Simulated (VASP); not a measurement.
**MoSe2: binding and level alignment on metals**

How strongly do Hf, Zr and Mg bind MoSe2, and where do they put its Fermi level?

Main program and level: VASP 6.6.1; PBE with D3(BJ), no spin polarisation; plane waves and PAW (Mo_sv, Se), in the first sound run; inputs show where later runs differ.

## (1) The starting structure

The cell holds 3 atoms: 1 Mo and 2 Se. Cell: a = 3.300 Å, b = 3.300 Å, c = 22.000 Å, α = 90.0°, β = 90.0°, γ = 120.0°. Vacuum lies along c.

## (2) Relax the free sheet, PBE

The sheet sets the in-plane lattice; the metals are strained to it.

Level: PBE with D3(BJ), no spin polarisation; plane waves and PAW (Mo_sv, Se).

The input, INCAR:

```
SYSTEM = MoSe2
PREC = Accurate
ENCUT = 330
EDIFF = 1E-06
NELM = 120
ISMEAR = 0
SIGMA = 0.05
LREAL = .FALSE.
ALGO = Normal
GGA = PE
IVDW = 12
NBANDS = 19
LASPH = .TRUE.
LORBIT = 11
LWAVE = .FALSE.
LCHARG = .FALSE.
KPAR = 16
IBRION = 2
NSW = 40
ISIF = 3
EDIFFG = -0.01
POTIM = 0.4
LATTICE_CONSTRAINTS = .TRUE. .TRUE. .FALSE.
```

The input, POSCAR:

```
MoSe2
1.0
    3.3000000000      0.0000000000      0.0000000000
   -1.6500000000      2.8578838325      0.0000000000
    0.0000000000      0.0000000000     22.0000000000
Mo Se
1 2
Direct
    0.3333333333      0.6666666667      0.5000000000
    0.6666666667      0.3333333333      0.4240909091
    0.6666666667      0.3333333333      0.5759090909
```

The input, KPOINTS:

```
Automatic mesh
0
Gamma
12 12 1
0 0 0
```

Potentials, in the order of the species: Mo_sv and Se (PBE family, release 64).

Command:

```sh
$ mpirun -np 16 vasp_std
```

The program printed:

```text
[banner, memory and clock lines left out]
running   16 mpi-ranks, on    1 nodes
[...]
|                                                                             |
|           W    W    AA    RRRRR   N    N  II  N    N   GGGG   !!!           |
|           W    W   A  A   R    R  NN   N  II  NN   N  G    G  !!!           |
|           W    W  A    A  R    R  N N  N  II  N N  N  G       !!!           |
|           W WW W  AAAAAA  RRRRR   N  N N  II  N  N N  G  GGG   !            |
|           WW  WW  A    A  R   R   N   NN  II  N   NN  G    G                |
|           W    W  A    A  R    R  N    N  II  N    N   GGGG   !!!           |
|                                                                             |
|     For optimal performance we recommend to set                             |
|       NCORE = 2 up to number-of-cores-per-socket                            |
|     NCORE specifies how many cores store one orbital (NPAR=cpu/NCORE).      |
|     This setting can greatly improve the performance of VASP for DFT.       |
[...]
LDA part: xc-table for (Slater+PW92), standard interpolation
 POSCAR, INCAR and KPOINTS ok, starting setup
[...]
entering main loop
       N       E                     dE             d eps       ncg     rms          rms(c)
DAV:   1     0.110571407980E+03    0.11057E+03   -0.11311E+04  1026   0.747E+02
DAV:   2    -0.131775087514E+02   -0.12375E+03   -0.12137E+03  1011   0.187E+02
DAV:   3    -0.209149665149E+02   -0.77375E+01   -0.76941E+01   959   0.432E+01
DAV:   4    -0.210044510288E+02   -0.89485E-01   -0.89367E-01   921   0.483E+00
[...]
DAV:  18    -0.199804325072E+02   -0.11645E-04   -0.27427E-07   690   0.190E-03    0.131E-03
DAV:  19    -0.199804369472E+02   -0.44400E-05   -0.15173E-07   640   0.179E-03    0.327E-04
DAV:  20    -0.199804378692E+02   -0.92199E-06   -0.16596E-08   508   0.500E-04
   1 F= -.21012968E+02 E0= -.21012968E+02  d E =-.210130E+02
[... from here on, the cycles between the ionic steps are left out ...]
   2 F= -.21015525E+02 E0= -.21015525E+02  d E =-.255771E-02
   3 F= -.21015720E+02 E0= -.21015720E+02  d E =-.275178E-02
   4 F= -.21016413E+02 E0= -.21016413E+02  d E =-.693449E-03
   5 F= -.21016631E+02 E0= -.21016631E+02  d E =-.911497E-03
[...]
reached required accuracy - stopping structural energy minimisation
```

Wall time 51 s (16 MPI ranks of AMD EPYC 7R43, shared host); peak memory 4.1 GiB; 11 min of CPU time.

The logs omit lines about the potential files and the build; timing stands in the text.

From OUTCAR (step 2):

```text
 Edisp (eV)   -1.04430

 Edisp (eV)   -1.04489

  Total       0.00923     0.00923    -0.15318     0.00000     0.00000     0.00000
  in kB       0.07228     0.07228    -1.19908     0.00000     0.00000     0.00000
  external pressure =       -0.35 kB  Pullay stress =        0.00 kB

 POSITION                                       TOTAL-FORCE (eV/Angst)
 -----------------------------------------------------------------------------------
     -0.00000      1.89235     11.00000         0.000000     -0.000000      0.000000
      1.63882      0.94617      9.32102        -0.000000      0.000000     -0.002243
      1.63882      0.94617     12.67898        -0.000000      0.000000      0.002243
 -----------------------------------------------------------------------------------
    total drift:                                0.000001     -0.000001     -0.000000

  FREE ENERGIE OF THE ION-ELECTRON SYSTEM (eV)
  ---------------------------------------------------
  free  energy   TOTEN  =       -21.0166310258 eV

  energy  without entropy=      -21.0166310258  energy(sigma->0) =      -21.01663103

 reached required accuracy - stopping structural energy minimisation

[... 3 further parts left out ...]
[key lines of the parts left out:]
E-fermi :  -1.5006
```

This run gave:

- energy(sigma→0) of the program: -21.0166 eV
- volume: 204.681 Å³
- ionic steps: 5

## (3) Levels of the free sheet, PBE

The free sheet gives its levels against the core potential of Mo.

Level: PBE with D3(BJ), no spin polarisation; plane waves and PAW (Mo_sv, Se).

The input, INCAR:

```
SYSTEM = MoSe2
PREC = Normal
ENCUT = 330
EDIFF = 1E-06
NELM = 120
ISMEAR = 0
SIGMA = 0.05
LREAL = .FALSE.
ALGO = Fast
GGA = PE
IVDW = 12
NBANDS = 26
LASPH = .TRUE.
LORBIT = 11
LWAVE = .FALSE.
LCHARG = .FALSE.
KPAR = 16
IDIPOL = 3
LDIPOL = .TRUE.
DIPOL = 0.5 0.5 0.5
LVHAR = .TRUE.
LVACPOTAV = .TRUE.
NEDOS = 1500
```

The input, POSCAR:

```
MoSe2
1.0
    3.2776430401      0.0000000000      0.0000000000
   -1.6388215200      2.8385221373      0.0000000000
    0.0000000000      0.0000000000     22.0000000000
Mo Se
1 2
Direct
    0.3333333333      0.6666666667      0.5000000000
    0.6666666667      0.3333333333      0.4236825665
    0.6666666667      0.3333333333      0.5763174335
```

KPOINTS is that of step 2.

Command:

```sh
$ mpirun -np 16 vasp_std
```

The program printed:

```text
[banner, memory and clock lines left out]
running   16 mpi-ranks, on    1 nodes
[...]
[... a notice as in an earlier step ...]

 LDA part: xc-table for (Slater+PW92), standard interpolation
 POSCAR, INCAR and KPOINTS ok, starting setup
[...]
entering main loop
       N       E                     dE             d eps       ncg     rms          rms(c)
DAV:   1     0.100854062183E+03    0.10085E+03   -0.11099E+04  1292   0.548E+02
DAV:   2    -0.140506004386E+02   -0.11490E+03   -0.11100E+03  1342   0.154E+02
DAV:   3    -0.208838511283E+02   -0.68333E+01   -0.67563E+01  1202   0.321E+01
DAV:   4    -0.209753346066E+02   -0.91483E-01   -0.91399E-01  1234   0.401E+00
[...]
RMM:  17    -0.199696808988E+02   -0.24397E-04   -0.11665E-06  1086   0.489E-03    0.987E-04
RMM:  18    -0.199696866137E+02   -0.57149E-05   -0.22271E-07  1063   0.230E-03    0.433E-04
RMM:  19    -0.199696873038E+02   -0.69013E-06   -0.31773E-08   831   0.909E-04
|                                                                             |
|           W    W    AA    RRRRR   N    N  II  N    N   GGGG   !!!           |
|           W    W   A  A   R    R  NN   N  II  NN   N  G    G  !!!           |
|           W    W  A    A  R    R  N N  N  II  N N  N  G       !!!           |
|           W WW W  AAAAAA  RRRRR   N  N N  II  N  N N  G  GGG   !            |
|           WW  WW  A    A  R   R   N   NN  II  N   NN  G    G                |
|           W    W  A    A  R    R  N    N  II  N    N   GGGG   !!!           |
|                                                                             |
|     Did not find any points to average over, which means that no vacuum     |
|     field-free region was found. Please increase the size of  your cell     |
|     in the dimension of the dipole correction to obtain accurate            |
|     workfunction values.                                                    |
|                                                                             |

   1 F= -.21014579E+02 E0= -.21014579E+02  d E =-.108245E-11
```

Run time: 13 s. Hardware: 16 MPI ranks; peak memory 2.7 GiB.

OUTCAR, selected parts (step 3):

```text
  LATTYP: Found a hexagonal cell.
 ALAT       =     3.2776430401
 C/A-ratio  =     6.7121403188

 Subroutine GETGRP returns: Found 12 space group operations
 (whereof 12 operations were pure point group operations)

The static configuration has the point symmetry D_3h.

 Found     19 irreducible k-points:

   k-points           NKPTS =     19   k-points in BZ     NKDIM =     19   number of bands    NBANDS=     26

   dimension x,y,z NGX =    16 NGY =   16 NGZ =   98
   dimension x,y,z NGXF=    32 NGYF=   32 NGZF=  196

   ENCUT  =  330.0 eV  24.25 Ry    4.92 a.u.   4.85  4.85 32.59*2*pi/ulx,y,z

   NELECT =      26.0000    total number of electrons

 dipolmoment           0.000000      0.000000     -0.000000 electrons x Angstroem

 E-fermi :  -1.6942

 k-point     1 :       0.0000    0.0000    0.0000
  band No.  band energies     occupation
    ...
      9      -4.0018      2.00000
     10      -3.8821      2.00000
     11      -3.0042      2.00000
     12      -3.0042      2.00000
     13      -2.3010      2.00000
     14       1.0176      0.00000
     15       1.0176      0.00000
     16       1.2419      0.00000
     17       1.2419      0.00000
     18       2.7130      0.00000
    ...

 k-point     2 :       0.0833    0.0000    0.0000
  band No.  band energies     occupation
    ...
      9      -4.1454      2.00000
     10      -3.9033      2.00000
     11      -3.1647      2.00000
     12      -2.8968      2.00000
     13      -2.3208      2.00000
     14       0.7333      0.00000
     15       0.7946      0.00000
     16       1.0930      0.00000
     17       1.1619      0.00000
     18       2.9241      0.00000
    ...

 Edisp (eV)   -1.04489

  Total       0.01592     0.01592    -0.14659     0.00000    -0.00000     0.00000
  in kB       0.12463     0.12463    -1.14746     0.00000    -0.00000     0.00000
  external pressure =       -0.30 kB  Pullay stress =        0.00 kB

 POSITION                                       TOTAL-FORCE (eV/Angst)
 -----------------------------------------------------------------------------------
     -0.00000      1.89235     11.00000         0.000000      0.000000      0.000000
      1.63882      0.94617      9.32102        -0.000000      0.000000     -0.002982
      1.63882      0.94617     12.67898        -0.000000      0.000000      0.002982
 -----------------------------------------------------------------------------------
    total drift:                                0.000000     -0.000000     -0.000000

  FREE ENERGIE OF THE ION-ELECTRON SYSTEM (eV)
  ---------------------------------------------------
  free  energy   TOTEN  =       -21.0145794307 eV

  energy  without entropy=      -21.0145794307  energy(sigma->0) =      -21.01457943

 vacuum level on the upper side and lower side of the slab         3.354         3.354

 total charge
# of ion       s       p       d       tot
------------------------------------------
    1        2.274   6.187   3.941  12.401
    2        1.478   2.330   0.063   3.871
    3        1.478   2.330   0.063   3.871
--------------------------------------------------
tot          5.230  10.846   4.066  20.143

[... 1 part as in an earlier step ...]

[... 7 further parts left out ...]
```

Read from the output:

- energy(sigma→0) of the program: -21.0146 eV
- highest filled level below the vacuum, upper and lower side: 5.27, 5.27 eV

## (4) Relax the metal slab, PBE

One member in full, Mg: the two lower layers are held.

Level: PBE with D3(BJ); plane waves and PAW (Mg).

System, named by how it was started: Mg slab. The cell holds 4 atoms: 4 Mg. Its edges and angles: a = 3.278 Å, b = 3.278 Å, c = 30.746 Å, α = 90.0°, β = 90.0°, γ = 120.0°. It derives from Mg. Vacuum lies along c.

The input, INCAR:

```
SYSTEM = Mg
PREC = Normal
ENCUT = 330
EDIFF = 1E-05
NELM = 120
ISMEAR = 1
SIGMA = 0.1
LREAL = .FALSE.
ALGO = Fast
GGA = PE
IVDW = 12
NBANDS = 10
LORBIT = 11
LWAVE = .FALSE.
LCHARG = .FALSE.
KPAR = 4
IBRION = 2
NSW = 30
ISIF = 2
EDIFFG = -0.03
POTIM = 0.4
MAXMIX = 40
IDIPOL = 3
LDIPOL = .TRUE.
DIPOL = 0.5 0.5 0.385
```

The input, POSCAR:

```
Mg
1.0
    3.2776430400      0.0000000000      0.0000000000
   -1.6388215200      2.8385221370      0.0000000000
    0.0000000000      0.0000000000     30.7463504090
Mg
4
Selective dynamics
Direct
    0.0000000000      0.0000000000      0.2601934830  F F F
    0.3333333330      0.6666666670      0.3435462850  F F F
    0.0000000000      0.0000000000      0.4268990860  T T T
    0.3333333330      0.6666666670      0.5102518880  T T T
```

The input, KPOINTS:

```
Automatic mesh
0
Gamma
9 9 1
0 0 0
```

Potentials, in the order of the species: Mg (PBE family, release 64).

Command:

```sh
$ mpirun -np 4 vasp_std
```

The program printed:

```text
[banner, memory and clock lines left out]
running    4 mpi-ranks, on    1 nodes
[...]
LDA part: xc-table for (Slater+PW92), standard interpolation
 POSCAR, INCAR and KPOINTS ok, starting setup
[...]
entering main loop
       N       E                     dE             d eps       ncg     rms          rms(c)
DAV:   1     0.111903398882E+02    0.11190E+02   -0.17555E+03   240   0.348E+02
DAV:   2    -0.507615764537E+01   -0.16266E+02   -0.15612E+02   348   0.537E+01
DAV:   3    -0.546087169261E+01   -0.38471E+00   -0.37995E+00   322   0.932E+00
DAV:   4    -0.546736734075E+01   -0.64956E-02   -0.64945E-02   316   0.148E+00
[...]
RMM:  12    -0.527664508832E+01   -0.12833E-04   -0.46989E-05   225   0.424E-02    0.519E-03
RMM:  13    -0.527667366915E+01   -0.28581E-04   -0.31077E-05   226   0.268E-02    0.594E-03
RMM:  14    -0.527667644965E+01   -0.27805E-05   -0.12758E-05   205   0.158E-02
   1 F= -.61291246E+01 E0= -.61274395E+01  d E =-.612912E+01
[... from here on, the cycles between the ionic steps are left out ...]
   2 F= -.61298145E+01 E0= -.61280977E+01  d E =-.689903E-03
   3 F= -.61315103E+01 E0= -.61296987E+01  d E =-.238568E-02
   4 F= -.61337557E+01 E0= -.61317807E+01  d E =-.463108E-02
   5 F= -.61332759E+01 E0= -.61311003E+01  d E =-.415121E-02
   6 F= -.61343776E+01 E0= -.61322961E+01  d E =-.525291E-02
   7 F= -.61356263E+01 E0= -.61335738E+01  d E =-.124872E-02
   8 F= -.61382659E+01 E0= -.61364380E+01  d E =-.388832E-02
   9 F= -.61377750E+01 E0= -.61368693E+01  d E =-.339742E-02
  10 F= -.61390729E+01 E0= -.61375726E+01  d E =-.469538E-02
[...]
reached required accuracy - stopping structural energy minimisation
```

It took 23 s on 4 MPI ranks; peak memory 0.71 GiB.

From OUTCAR (step 4):

```text
 Edisp (eV)   -0.86896

 Edisp (eV)   -0.86429

  Total      -2.63680    -2.63680    -0.14751     0.00000     0.00000    -0.00000
  in kB     -14.76862   -14.76862    -0.82619     0.00000     0.00000    -0.00000
  external pressure =      -10.12 kB  Pullay stress =        0.00 kB

 POSITION                                       TOTAL-FORCE (eV/Angst)
 -----------------------------------------------------------------------------------
      0.00000      0.00000      8.00000        -0.000000      0.000000      0.045869
     -0.00000      1.89235     10.56279        -0.000000     -0.000000     -0.039699
     -0.00000      0.00000     13.02568        -0.000000      0.000000     -0.002273
     -0.00000      1.89235     15.55554         0.000000     -0.000000     -0.003897
 -----------------------------------------------------------------------------------
    total drift:                                0.000004     -0.000002     -0.000853

  FREE ENERGIE OF THE ION-ELECTRON SYSTEM (eV)
  ---------------------------------------------------
  free  energy   TOTEN  =        -6.1390729276 eV

  energy  without entropy=       -6.1345718825  energy(sigma->0) =       -6.13757258

[... 1 part as in an earlier step ...]

[... 3 further parts left out ...]
[key lines of the parts left out:]
E-fermi :  -1.5982
```

Read from the output:

```
energy(sigma→0) of the program : -6.1376 eV
ionic steps                    : 10
```

## (5) Work function of the metal, PBE

Level: PBE with D3(BJ); plane waves and PAW (Mg).

The input, INCAR:

```
SYSTEM = Mg
PREC = Normal
ENCUT = 330
EDIFF = 1E-06
NELM = 120
ISMEAR = 1
SIGMA = 0.1
LREAL = .FALSE.
ALGO = Fast
GGA = PE
IVDW = 12
NBANDS = 10
LORBIT = 11
LWAVE = .FALSE.
LCHARG = .FALSE.
KPAR = 4
IDIPOL = 3
LDIPOL = .TRUE.
DIPOL = 0.5 0.5 0.383
LVHAR = .TRUE.
LVACPOTAV = .TRUE.
NEDOS = 1500
```

Edit POSCAR of step 4 so:

```diff
@@ -11,3 +11,3 @@
     0.3333333330      0.6666666670      0.3435462850  F F F
-    0.0000000000      0.0000000000      0.4268990860  T T T
-    0.3333333330      0.6666666670      0.5102518880  T T T
+    0.0000000000      0.0000000000      0.4236496715  T T T
+    0.3333333330      0.6666666670      0.5059313475  T T T
```

The input, KPOINTS:

```
Automatic mesh
0
Gamma
12 12 1
0 0 0
```

Command:

```sh
$ mpirun -np 4 vasp_std
```

The program printed:

```text
[... set-up lines as in an earlier step ...]
 entering main loop
       N       E                     dE             d eps       ncg     rms          rms(c)
DAV:   1     0.101348713143E+02    0.10135E+02   -0.17782E+03   380   0.349E+02
DAV:   2    -0.506682915206E+01   -0.15202E+02   -0.14593E+02   550   0.523E+01
DAV:   3    -0.549137295451E+01   -0.42454E+00   -0.41590E+00   484   0.923E+00
DAV:   4    -0.549864622762E+01   -0.72733E-02   -0.72715E-02   568   0.155E+00
[...]
RMM:  19    -0.529490829934E+01   -0.23401E-05   -0.98002E-08   292   0.195E-03    0.143E-04
RMM:  20    -0.529490962078E+01   -0.13214E-05   -0.35160E-08   261   0.143E-03    0.495E-05
RMM:  21    -0.529490977322E+01   -0.15244E-06   -0.81781E-09   192   0.120E-03
 [... a notice as in an earlier step ...]

   1 F= -.61592024E+01 E0= -.61581834E+01  d E =-.305727E-02
```

The job ended after 11 s (4 MPI ranks; peak memory 0.66 GiB).

OUTCAR, selected parts (step 5):

```text
 Edisp (eV)   -0.86429

  Total      -2.52235    -2.52235    -0.11916     0.00000     0.00000     0.00000
  in kB     -14.12761   -14.12761    -0.66742     0.00000     0.00000     0.00000
  external pressure =       -9.64 kB  Pullay stress =        0.00 kB

 POSITION                                       TOTAL-FORCE (eV/Angst)
 -----------------------------------------------------------------------------------
      0.00000      0.00000      8.00000        -0.000000      0.000000      0.055471
     -0.00000      1.89235     10.56279         0.000000      0.000000     -0.083890
      0.00000      0.00000     13.02568        -0.000000     -0.000000      0.043439
     -0.00000      1.89235     15.55554        -0.000000      0.000000     -0.015019
 -----------------------------------------------------------------------------------
    total drift:                                0.000003     -0.000002      0.000096

  FREE ENERGIE OF THE ION-ELECTRON SYSTEM (eV)
  ---------------------------------------------------
  free  energy   TOTEN  =        -6.1592024465 eV

  energy  without entropy=       -6.1561451773  energy(sigma->0) =       -6.15818336

[... 1 part as in an earlier step ...]

[... 2 further parts left out ...]
[key lines of the parts left out:]
E-fermi :  -1.6240
```

This run gave:

```
energy(sigma→0) of the program      : -6.1582 eV
work function, upper and lower side : 3.72, 3.71 eV
```

VASP warns that it found no field-free region by its own threshold; the planar potential, read 60 % of the way from the top atom to the cell's edge, stands at 3.72 eV above the Fermi level.

[end of part 1 of 2]

[Lines on the potential files, build, host, timing and source positions are cut from VASP's logs without a mark.]

[Logs are printed without paths, hosts, clocks, repeated set-up lines and the standing remarks that a program may print on its own settings, such as how far it seeks lower states.]

[Hosts, paths, dates, database ids (printed as entryN), source tags and the programs' standing remarks are cut or masked in the printed files.]

[In band tables of VASP the shares of atoms and orbitals are scaled to a sum of 1 inside the atoms' spheres.]
